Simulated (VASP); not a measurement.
Level of theory: PBEsol GGA, VASP's PBE PAW potentials (set 64) (plane waves; VASP).

The input files of a VASP run:

POSCAR:
```
GdNi5
1.0
  4.9090000000   0.0000000000   0.0000000000
 -2.4545000000   4.2513190000   0.0000000000
  0.0000000000   0.0000000000   3.9650000000
Ni Gd
5 1
direct
  0.3333330000   0.6666670000   0.0000000000
  0.6666670000   0.3333330000   0.0000000000
  0.5000000000   0.0000000000   0.5000000000
  0.5000000000   0.5000000000   0.5000000000
  0.0000000000   0.5000000000   0.5000000000
  0.0000000000   0.0000000000   0.0000000000
```

**KPOINTS**
```
kpoints
0
Gamma
  6 6 7
0 0 0
```

INCAR:
```
# general
SYSTEM  = GdNi5
PREC    = Accurate
ENCUT   = 300
LREAL   = F
LASPH   = T

# electronic loop
EDIFF   = 1E-6
NELM    = 100
ALGO    = Normal
LMAXMIX = 6

# smearing
ISMEAR  = -1
SIGMA   = 0.1

# functional
GGA     = PS

# spin
ISPIN   = 2
MAGMOM  = 2.0 2.0 2.0 2.0 2.0 7.0

# ions
ISIF    = 2

# output
LWAVE   = F
LCHARG  = F
LORBIT  = 11
```

POTCAR, in this order: Ni Gd (PBE.64 set). Program: vasp_std.

Output of the run:

### OUTCAR
```
 ion  position               nearest neighbor table
   1  0.333  0.667  0.000-   5 2.44   5 2.44   3 2.44   3 2.44   4 2.44   4 2.44   6 2.83   2 2.83
                             2 2.83   6 2.83   6 2.83   2 2.83
   2  0.667  0.333  0.000-   5 2.44   5 2.44   3 2.44   3 2.44   4 2.44   4 2.44   6 2.83   1 2.83
                             1 2.83   6 2.83   6 2.83   1 2.83
   3  0.500  0.000  0.500-   1 2.44   2 2.44   1 2.44   2 2.44   4 2.45   5 2.45   4 2.45   5 2.45
                             6 3.16   6 3.16   6 3.16   6 3.16
   4  0.500  0.500  0.500-   1 2.44   2 2.44   1 2.44   2 2.44   5 2.45   5 2.45   3 2.45   3 2.45
                             6 3.16   6 3.16   6 3.16   6 3.16
   5  0.000  0.500  0.500-   1 2.44   2 2.44   1 2.44   2 2.44   4 2.45   4 2.45   3 2.45   3 2.45
                             6 3.16   6 3.16   6 3.16   6 3.16
   6  0.000  0.000  0.000-   1 2.83   2 2.83   2 2.83   1 2.83   2 2.83   1 2.83   3 3.16   3 3.16
                             3 3.16   3 3.16   5 3.16   5 3.16   5 3.16   4 3.16   4 3.16   5 3.16
  LATTYP: Found a hexagonal cell.
 ALAT       =     4.9090000000
 C/A-ratio  =     0.8077001426
 Subroutine PRICEL returns:
 Original cell was already a primitive cell.
 Subroutine GETGRP returns: Found 24 space group operations
The static configuration has the point symmetry D_6h.
The dynamic configuration has the point symmetry D_6h.
The overall configuration has the point symmetry D_6h.
 Subroutine INISYM returns: Found 24 space group operations
 Subroutine IBZKPT returns following result:
 Found     28 irreducible k-points:

 Following reciprocal coordinates:
            Coordinates               Weight
  0.000000  0.000000  0.000000      1.000000
  0.166667 -0.000000  0.000000      6.000000
  0.333333 -0.000000  0.000000      6.000000
  0.500000  0.000000  0.000000      3.000000
  0.166667  0.166667  0.000000      6.000000
  0.333333  0.166667  0.000000     12.000000
  0.333333  0.333333  0.000000      2.000000
  0.000000  0.000000  0.142857      2.000000
  0.166667 -0.000000  0.142857     12.000000
  0.333333 -0.000000  0.142857     12.000000
  0.500000  0.000000  0.142857      6.000000
  0.166667  0.166667  0.142857     12.000000
  0.333333  0.166667  0.142857     24.000000
  0.333333  0.333333  0.142857      4.000000
  0.000000  0.000000  0.285714      2.000000
  0.166667 -0.000000  0.285714     12.000000
  0.333333 -0.000000  0.285714     12.000000
  0.500000  0.000000  0.285714      6.000000
  0.166667  0.166667  0.285714     12.000000
  0.333333  0.166667  0.285714     24.000000
  0.333333  0.333333  0.285714      4.000000
  0.000000  0.000000  0.428571      2.000000
  0.166667 -0.000000  0.428571     12.000000
  0.333333 -0.000000  0.428571     12.000000
  0.500000  0.000000  0.428571      6.000000
  0.166667  0.166667  0.428571     12.000000
  0.333333  0.166667  0.428571     24.000000
  0.333333  0.333333  0.428571      4.000000
   k-points           NKPTS =     28   k-points in BZ     NKDIM =     28   number of bands    NBANDS=     49
   number of dos      NEDOS =    301   number of ions     NIONS =      6
   total plane-waves  NPLWV =  18816
   dimension x,y,z NGX =    28 NGY =   28 NGZ =   24
   dimension x,y,z NGXF=    56 NGYF=   56 NGZF=   48
   ions per type =               5   1
   PREC   = accura    normal or accurate (medium, high low for compatibility)
   ISTART =      0    job   : 0-new  1-cont  2-samecut
   ICHARG =      2    charge: 1-file 2-atom 10-const
   ISPIN  =      2    spin polarized calculation?
   LNONCOLLINEAR =      F non collinear calculations
   LSORBIT =      F    spin-orbit coupling
   INIWAV =      1    electr: 0-lowe 1-rand  2-diag
   ENCUT  =  300.0 eV  22.05 Ry    4.70 a.u.   6.93  6.93  5.60*2*pi/ulx,y,z
   NELM   =    100;   NELMIN=  2; NELMDL= -5     # of ELM steps
   EDIFF  = 0.1E-05   stopping-criterion for ELM
   LREAL  =      F    real-space projection
   NLSPLINE    = F    spline interpolate recip. space projectors
   LMAXMIX     =    6 max onsite mixed and CHGCAR
...
```

OSZICAR:
```
...
DAV:  12    -0.406934250722E+02    0.53043E+01   -0.10178E+01  9327   0.159E+01    0.462E+01
DAV:  13    -0.409012270058E+02   -0.20780E+00   -0.38100E-01  7453   0.341E+00    0.468E+01
DAV:  14    -0.408405315562E+02    0.60695E-01   -0.18927E-02  9130   0.743E-01    0.474E+01
DAV:  15    -0.415242044879E+02   -0.68367E+00   -0.84654E-02  8357   0.421E+00    0.420E+01
DAV:  16    -0.409636782465E+02    0.56053E+00   -0.19233E-01  7538   0.827E+00    0.394E+01
DAV:  17    -0.407062753046E+02    0.25740E+00   -0.27193E-02  8530   0.281E+00    0.405E+01
DAV:  18    -0.385234152802E+02    0.21829E+01   -0.45724E-01  8212   0.128E+01    0.432E+01
DAV:  19    -0.383396818130E+02    0.18373E+00   -0.10367E+00  8762   0.840E+00    0.434E+01
DAV:  20    -0.383072031059E+02    0.32479E-01   -0.11682E+00  7730   0.121E+01    0.380E+01
DAV:  21    -0.385308002881E+02   -0.22360E+00   -0.28112E+00  8481   0.129E+01    0.376E+01
DAV:  22    -0.385072808663E+02    0.23519E-01   -0.17894E+00  8097   0.155E+01    0.255E+01
DAV:  23    -0.386903244421E+02   -0.18304E+00   -0.33194E+00  8576   0.165E+01    0.305E+01
DAV:  24    -0.395416261748E+02   -0.85130E+00   -0.15849E+00  8779   0.983E+00    0.367E+01
DAV:  25    -0.394261746049E+02    0.11545E+00   -0.65727E-02  6887   0.177E+00    0.373E+01
DAV:  26    -0.393070153897E+02    0.11916E+00   -0.10211E-02  7830   0.225E+00    0.364E+01
DAV:  27    -0.391806041455E+02    0.12641E+00   -0.10302E-02  8050   0.186E+00    0.351E+01
DAV:  28    -0.391944772892E+02   -0.13873E-01   -0.20912E-03  7170   0.324E-01    0.349E+01
DAV:  29    -0.394124891235E+02   -0.21801E+00   -0.28740E-02  7228   0.411E+00    0.370E+01
DAV:  30    -0.391880349010E+02    0.22445E+00   -0.19310E-02  7398   0.449E+00    0.349E+01
DAV:  31    -0.388042389922E+02    0.38380E+00   -0.26198E-01  7470   0.824E+00    0.276E+01
DAV:  32    -0.389297365253E+02   -0.12550E+00   -0.37913E-02  7872   0.276E+00    0.254E+01
DAV:  33    -0.390067132863E+02   -0.76977E-01   -0.13270E-02  8234   0.214E+00    0.250E+01
DAV:  34    -0.387283708880E+02    0.27834E+00   -0.40239E-01  8143   0.637E+00    0.187E+01
DAV:  35    -0.387523429779E+02   -0.23972E-01   -0.11586E-01  8671   0.359E+00    0.164E+01
DAV:  36    -0.387946605763E+02   -0.42318E-01   -0.46383E-02  9610   0.301E+00    0.155E+01
DAV:  37    -0.387308643820E+02    0.63796E-01   -0.10445E-01  8078   0.601E+00    0.139E+01
DAV:  38    -0.385424710419E+02    0.18839E+00   -0.40627E-01  8658   0.712E+00    0.855E+00
DAV:  39    -0.385619436928E+02   -0.19473E-01   -0.15628E-01  8661   0.400E+00    0.669E+00
DAV:  40    -0.386474299082E+02   -0.85486E-01   -0.93733E-02  8048   0.457E+00    0.842E+00
DAV:  41    -0.386269439891E+02    0.20486E-01   -0.54430E-02  7160   0.415E+00    0.799E+00
DAV:  42    -0.386205850598E+02    0.63589E-02   -0.96516E-03  8027   0.153E+00    0.796E+00
DAV:  43    -0.386000773571E+02    0.20508E-01   -0.43012E-02  7494   0.200E+00    0.862E+00
DAV:  44    -0.386074092882E+02   -0.73319E-02   -0.13048E-02  8156   0.235E+00    0.885E+00
DAV:  45    -0.385706217885E+02    0.36787E-01   -0.94606E-03  8873   0.207E+00    0.924E+00
DAV:  46    -0.385706971632E+02   -0.75375E-04   -0.26398E-03  7130   0.281E-01    0.931E+00
DAV:  47    -0.385356534103E+02    0.35044E-01   -0.41008E-03  7319   0.123E+00    0.979E+00
DAV:  48    -0.386277982115E+02   -0.92145E-01   -0.22615E-02  7654   0.314E+00    0.932E+00
DAV:  49    -0.386150862529E+02    0.12712E-01   -0.16226E-02  8570   0.108E+00    0.851E+00
DAV:  50    -0.386067887426E+02    0.82975E-02   -0.19237E-03  8950   0.538E-01    0.820E+00
DAV:  51    -0.385101924091E+02    0.96596E-01   -0.27744E-02  7475   0.417E+00    0.692E+00
DAV:  52    -0.385250902964E+02   -0.14898E-01   -0.95479E-03  7429   0.957E-01    0.657E+00
DAV:  53    -0.385371858456E+02   -0.12096E-01   -0.18645E-03  9039   0.816E-01    0.649E+00
DAV:  54    -0.385399970041E+02   -0.28112E-02   -0.32772E-03  7916   0.109E+00    0.597E+00
DAV:  55    -0.385416352519E+02   -0.16382E-02   -0.97869E-04 10338   0.442E-01    0.579E+00
DAV:  56    -0.384316449982E+02    0.10999E+00   -0.81541E-02  7692   0.465E+00    0.523E+00
DAV:  57    -0.384450533096E+02   -0.13408E-01   -0.18705E-02  7586   0.157E+00    0.561E+00
DAV:  58    -0.384945568880E+02   -0.49504E-01   -0.14598E-02  8012   0.188E+00    0.500E+00
DAV:  59    -0.384751212074E+02    0.19436E-01   -0.23332E-02  7848   0.298E+00    0.554E+00
DAV:  60    -0.384893367327E+02   -0.14216E-01   -0.16154E-02  8661   0.187E+00    0.409E+00
DAV:  61    -0.385286434001E+02   -0.39307E-01   -0.35277E-02  7406   0.371E+00    0.310E+00
DAV:  62    -0.385338111663E+02   -0.51678E-02   -0.56184E-03  7112   0.661E-01    0.319E+00
DAV:  63    -0.385314687100E+02    0.23425E-02   -0.13424E-03  8006   0.433E-01    0.340E+00
DAV:  64    -0.385220248690E+02    0.94438E-02   -0.14842E-03  7261   0.564E-01    0.321E+00
DAV:  65    -0.385244448846E+02   -0.24200E-02   -0.29579E-04  7908   0.182E-01    0.318E+00
DAV:  66    -0.385434684188E+02   -0.19024E-01   -0.84473E-02  7610   0.458E+00    0.491E+00
DAV:  67    -0.385259314477E+02    0.17537E-01   -0.90422E-03  7397   0.103E+00    0.500E+00
DAV:  68    -0.385260289674E+02   -0.97520E-04   -0.19936E-03  8510   0.773E-01    0.538E+00
DAV:  69    -0.385176851623E+02    0.83438E-02   -0.81670E-04  8566   0.401E-01    0.547E+00
DAV:  70    -0.385074460480E+02    0.10239E-01   -0.56624E-04  9258   0.270E-01    0.518E+00
DAV:  71    -0.384821447914E+02    0.25301E-01   -0.26236E-02  7027   0.349E+00    0.335E+00
DAV:  72    -0.385158381967E+02   -0.33693E-01   -0.61348E-03  7799   0.118E+00    0.396E+00
DAV:  73    -0.385155388802E+02    0.29932E-03   -0.21780E-03  9349   0.677E-01    0.382E+00
DAV:  74    -0.385120840291E+02    0.34549E-02   -0.10241E-02  8875   0.123E+00    0.322E+00
DAV:  75    -0.385152150695E+02   -0.31310E-02   -0.30116E-03  8627   0.571E-01    0.274E+00
DAV:  76    -0.385281713438E+02   -0.12956E-01   -0.17575E-02  7959   0.214E+00    0.225E+00
DAV:  77    -0.385343270705E+02   -0.61557E-02   -0.54265E-03  8088   0.640E-01    0.188E+00
DAV:  78    -0.385375500571E+02   -0.32230E-02   -0.35654E-03  9119   0.539E-01    0.202E+00
DAV:  79    -0.385435894207E+02   -0.60394E-02   -0.54195E-03  7752   0.817E-01    0.306E+00
DAV:  80    -0.385390689392E+02    0.45205E-02   -0.21774E-03  6537   0.378E-01    0.332E+00
DAV:  81    -0.385292950299E+02    0.97739E-02   -0.44871E-03  7876   0.809E-01    0.230E+00
DAV:  82    -0.385337580810E+02   -0.44631E-02   -0.69664E-04  7215   0.399E-01    0.201E+00
DAV:  83    -0.385345668449E+02   -0.80876E-03   -0.45343E-04  7767   0.293E-01    0.172E+00
DAV:  84    -0.385348201931E+02   -0.25335E-03   -0.46159E-04  7669   0.326E-01    0.145E+00
DAV:  85    -0.385363996760E+02   -0.15795E-02   -0.29229E-04  7473   0.233E-01    0.150E+00
DAV:  86    -0.385411450063E+02   -0.47453E-02   -0.54626E-03  7529   0.107E+00    0.240E+00
DAV:  87    -0.385355584655E+02    0.55865E-02   -0.21116E-03  7506   0.485E-01    0.169E+00
DAV:  88    -0.385353986845E+02    0.15978E-03   -0.73244E-04  7572   0.358E-01    0.116E+00
DAV:  89    -0.385365053644E+02   -0.11067E-02   -0.33042E-04  6990   0.171E-01    0.103E+00
DAV:  90    -0.385368075069E+02   -0.30214E-03   -0.58267E-05  6681   0.596E-02    0.102E+00
DAV:  91    -0.385366689623E+02    0.13854E-03   -0.42354E-03  8218   0.646E-01    0.117E+00
DAV:  92    -0.385365422892E+02    0.12667E-03   -0.88443E-04  6643   0.242E-01    0.142E+00
DAV:  93    -0.385354650377E+02    0.10773E-02   -0.15164E-04  7469   0.137E-01    0.147E+00
DAV:  94    -0.385349599148E+02    0.50512E-03   -0.10997E-03  7619   0.391E-01    0.127E+00
DAV:  95    -0.385354554157E+02   -0.49550E-03   -0.83765E-04  8975   0.273E-01    0.972E-01
DAV:  96    -0.385364238653E+02   -0.96845E-03   -0.93461E-04  7441   0.320E-01    0.854E-01
DAV:  97    -0.385366433404E+02   -0.21948E-03   -0.23770E-04  8315   0.149E-01    0.948E-01
DAV:  98    -0.385368443563E+02   -0.20102E-03   -0.12546E-04  7895   0.120E-01    0.111E+00
DAV:  99    -0.385364080156E+02    0.43634E-03   -0.85384E-04  8216   0.325E-01    0.113E+00
DAV: 100    -0.385364230559E+02   -0.15040E-04   -0.66706E-03  8103   0.847E-01
   1 F= -.38536423E+02 E0= -.38284453E+02  d E =-.503940E+00  mag=    -0.6328
```

**OUTCAR**
```
------------------------ aborting loop EDIFF was not reached (unconverged)  ----------------------------
  FORCE on cell =-STRESS in cart. coord.  units (eV):
  Direction    XX          YY          ZZ          XY          YZ          ZX
  --------------------------------------------------------------------------------------
  Total       -4.2443950     -4.2443955     -4.7850180      0.0000000      0.0000000     -0.0000000
  in kB      -82.1800601    -82.1800715    -92.6476145      0.0000000      0.0000000     -0.0000000
  external PRESSURE =     -85.6692487 kB  Pullay stress =       0.0000000 kB
  volume of cell :       82.75
      direct lattice vectors                 reciprocal lattice vectors
     4.909000000  0.000000000  0.000000000     0.203707476  0.117610558  0.000000000
    -2.454500000  4.251319000  0.000000000     0.000000000  0.235221116  0.000000000
     0.000000000  0.000000000  3.965000000     0.000000000  0.000000000  0.252206810
 POSITION                                       TOTAL-FORCE (eV/Angst)
 -----------------------------------------------------------------------------------
     -0.00000      2.83421      0.00000         0.000000     -0.000000      0.000000
      2.45450      1.41710      0.00000        -0.000000      0.000000     -0.000000
      2.45450      0.00000      1.98250        -0.000000      0.000000      0.000000
      1.22725      2.12566      1.98250        -0.000000      0.000000      0.000000
     -1.22725      2.12566      1.98250        -0.000000      0.000000      0.000000
      0.00000      0.00000      0.00000        -0.000000      0.000000      0.000000
 -----------------------------------------------------------------------------------
    total drift:                                0.000000      0.000000      0.000000
  FREE ENERGIE OF THE ION-ELECTRON SYSTEM (eV)
  ---------------------------------------------------
  free  energy   TOTEN  =       -38.5364230559 eV

  energy  without entropy=      -38.0324832510  energy(sigma->0) =      -38.28445315

 total charge

# of ion       s       p       d       f       tot
--------------------------------------------------
    1        0.531   0.437   8.347   0.000   9.315
    2        0.531   0.437   8.347   0.000   9.315
    3        0.532   0.459   8.305   0.000   9.296
    4        0.532   0.459   8.305   0.000   9.296
    5        0.532   0.459   8.305   0.000   9.296
    6        2.032   5.551   0.449   7.233  15.266
--------------------------------------------------
tot          4.690   7.801  42.058   7.233  61.783

 magnetization (x)

# of ion       s       p       d       f       tot
--------------------------------------------------
    1        0.002  -0.002  -0.042   0.000  -0.041
    2        0.002  -0.002  -0.042   0.000  -0.041
    3        0.001   0.001  -0.066   0.000  -0.065
    4        0.001   0.001  -0.066   0.000  -0.065
    5        0.001   0.001  -0.066   0.000  -0.065
    6        0.000   0.004   0.001  -0.423  -0.418
--------------------------------------------------
tot          0.006   0.004  -0.281  -0.423  -0.695
```
(Selected blocks of OUTCAR.)

### stdout
```
...
DAV:  81    -0.385292950299E+02    0.97739E-02   -0.44871E-03  7876   0.809E-01    0.230E+00
DAV:  82    -0.385337580810E+02   -0.44631E-02   -0.69664E-04  7215   0.399E-01    0.201E+00
DAV:  83    -0.385345668449E+02   -0.80876E-03   -0.45343E-04  7767   0.293E-01    0.172E+00
DAV:  84    -0.385348201931E+02   -0.25335E-03   -0.46159E-04  7669   0.326E-01    0.145E+00
DAV:  85    -0.385363996760E+02   -0.15795E-02   -0.29229E-04  7473   0.233E-01    0.150E+00
DAV:  86    -0.385411450063E+02   -0.47453E-02   -0.54626E-03  7529   0.107E+00    0.240E+00
DAV:  87    -0.385355584655E+02    0.55865E-02   -0.21116E-03  7506   0.485E-01    0.169E+00
DAV:  88    -0.385353986845E+02    0.15978E-03   -0.73244E-04  7572   0.358E-01    0.116E+00
DAV:  89    -0.385365053644E+02   -0.11067E-02   -0.33042E-04  6990   0.171E-01    0.103E+00
DAV:  90    -0.385368075069E+02   -0.30214E-03   -0.58267E-05  6681   0.596E-02    0.102E+00
DAV:  91    -0.385366689623E+02    0.13854E-03   -0.42354E-03  8218   0.646E-01    0.117E+00
DAV:  92    -0.385365422892E+02    0.12667E-03   -0.88443E-04  6643   0.242E-01    0.142E+00
DAV:  93    -0.385354650377E+02    0.10773E-02   -0.15164E-04  7469   0.137E-01    0.147E+00
DAV:  94    -0.385349599148E+02    0.50512E-03   -0.10997E-03  7619   0.391E-01    0.127E+00
DAV:  95    -0.385354554157E+02   -0.49550E-03   -0.83765E-04  8975   0.273E-01    0.972E-01
DAV:  96    -0.385364238653E+02   -0.96845E-03   -0.93461E-04  7441   0.320E-01    0.854E-01
DAV:  97    -0.385366433404E+02   -0.21948E-03   -0.23770E-04  8315   0.149E-01    0.948E-01
DAV:  98    -0.385368443563E+02   -0.20102E-03   -0.12546E-04  7895   0.120E-01    0.111E+00
DAV:  99    -0.385364080156E+02    0.43634E-03   -0.85384E-04  8216   0.325E-01    0.113E+00
DAV: 100    -0.385364230559E+02   -0.15040E-04   -0.66706E-03  8103   0.847E-01

 -----------------------------------------------------------------------------
|                                                                             |
|           W    W    AA    RRRRR   N    N  II  N    N   GGGG   !!!           |
|           W    W   A  A   R    R  NN   N  II  NN   N  G    G  !!!           |
|           W    W  A    A  R    R  N N  N  II  N N  N  G       !!!           |
|           W WW W  AAAAAA  RRRRR   N  N N  II  N  N N  G  GGG   !            |
|           WW  WW  A    A  R   R   N   NN  II  N   NN  G    G                |
|           W    W  A    A  R    R  N    N  II  N    N   GGGG   !!!           |
|                                                                             |
|     The electronic self-consistency was not achieved in the given           |
|     number of steps (NELM). The forces and other quantities evaluated       |
|     might not be reliable so examine the results carefully. If you find     |
|     spurious results, we suggest increasing NELM, if you were close to      |
|     convergence or switching to a different ALGO or adjusting the           |
|     density mixing parameters otherwise.                                    |
|                                                                             |
 -----------------------------------------------------------------------------

   1 F= -.38536423E+02 E0= -.38284453E+02  d E =-.503940E+00  mag=    -0.6328
```

Convergence was not reached in 100 steps. The Gd moment, started at 7 μB, collapsed to about -0.4 μB, though Gd's half-filled 4f shell should keep a moment near 7 μB. The last energy, stress, charges and moments therefore don't describe the ground state of GdNi5.

At this cut-off the stress carries a Pulay error, which pulls relaxed volumes low.

The structure comes from a measured GdNi5 entry of the Crystallography Open Database, whose conditions weren't checked. The cell was not relaxed at this level. The run is one of a series of settings (KPOINTS 6×6×7 Γ-centred mesh against the base run), some of them coarse on purpose.
